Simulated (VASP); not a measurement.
Given:

```xyz
2
Lattice="0.0000 3.3269 3.3269 3.3269 0.0000 3.3269 3.3269 3.3269 0.0000" Properties=species:S:1:pos:R:3 pbc="T T T"
Sn     0.0000     0.0000     0.0000
Sn     1.6634     1.6634     1.6634
```

Method: PBE GGA, VASP's PBE PAW potentials (set 64) (plane waves; VASP). Run with 520 eV cut-off, 11×11×11 Γ-centred mesh, tetrahedra with Blöchl corrections, potentials Sn_d.

Unless said otherwise, spin-orbit coupling is left out, though it shifts the bands of the heavy elements here.

**Question.** Estimate the energy per atom (σ→0), band gap (on the k-mesh) with the smallest direct gap where there is one.

**Answer.** 
- band gap (on the k-mesh): none (metal, semimetal or under 0.01 eV)
- energy per atom (σ→0): -371.1 kJ/mol of atoms

Total energies compare only between runs with the same potentials, cut-off and functional.

The compound is Sn in the diamond structure, grey tin, stable below 13 °C. It was relaxed first, which changed the volume by +8 %.
